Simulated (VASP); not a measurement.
OSZICAR of a VASP run on ZnCu (space group Pm-3m):

### OSZICAR
```
       N       E                     dE             d eps       ncg     rms          rms(c)
DAV:   1     0.101370291301E+03    0.10137E+03   -0.10245E+04  3784   0.224E+03
DAV:   2    -0.349531374489E+01   -0.10487E+03   -0.10235E+03  3649   0.311E+02
DAV:   3    -0.606142632406E+01   -0.25661E+01   -0.25607E+01  4441   0.658E+01
DAV:   4    -0.607669698642E+01   -0.15271E-01   -0.15270E-01  4139   0.446E+00
DAV:   5    -0.607690514018E+01   -0.20815E-03   -0.20815E-03  4733   0.556E-01    0.998E+00
DAV:   6    -0.580375801684E+01    0.27315E+00   -0.16506E+01  3895   0.110E+02    0.576E+00
DAV:   7    -0.495403412553E+01    0.84972E+00   -0.37377E+00  3910   0.106E+02    0.254E+00
DAV:   8    -0.495418468272E+01   -0.15056E-03   -0.16642E-01  4458   0.539E+00    0.137E+00
DAV:   9    -0.494425357739E+01    0.99311E-02   -0.17110E-02  4428   0.345E+00    0.722E-02
DAV:  10    -0.494425952162E+01   -0.59442E-05   -0.59739E-04  5540   0.337E-01    0.366E-02
DAV:  11    -0.494425990628E+01   -0.38466E-06   -0.25192E-05  4823   0.168E-01    0.867E-03
DAV:  12    -0.494425882857E+01    0.10777E-05   -0.31274E-06  4782   0.476E-02    0.271E-03
DAV:  13    -0.494425841638E+01    0.41219E-06   -0.44522E-07  4445   0.193E-02    0.817E-04
DAV:  14    -0.494425845830E+01   -0.41916E-07   -0.19623E-08  5472   0.317E-03    0.150E-04
DAV:  15    -0.494425844750E+01    0.10797E-07   -0.32681E-10  2454   0.418E-04    0.308E-05
DAV:  16    -0.494425844427E+01    0.32305E-08   -0.93325E-11  2220   0.140E-04    0.252E-05
DAV:  17    -0.494425844384E+01    0.42837E-09   -0.30757E-11  2094   0.168E-04
   1 F= -.49442584E+01 E0= -.49442337E+01  d E =-.740959E-04
```

Which electronic solver shows in the log?

It is blocked Davidson (ALGO = Normal, or the opening steps of other solvers). The INCAR had ALGO = Normal.

Can the final energy be trusted as converged?

Self-consistency was reached. It stopped with EDIFF = 1E-09, NELM = 100 (PBE GGA, plane waves, VASP's PBE PAW potentials (set 64)).

The structure comes from a computed database's ZnCu entry; how it stands against other phases isn't given here. The cell was scaled from that entry and not relaxed: it is compressed, with a pressure of about 10.9 GPa in this run, so the energy is not that of the equilibrium crystal. The run is one of a series of settings (EDIFF = 1E-09, ENCUT = 420, KPOINTS 15×15×15 Γ-centred mesh against the base run), some of them coarse on purpose. The electron count is odd and the run is not spin-polarised, which forces a metal.
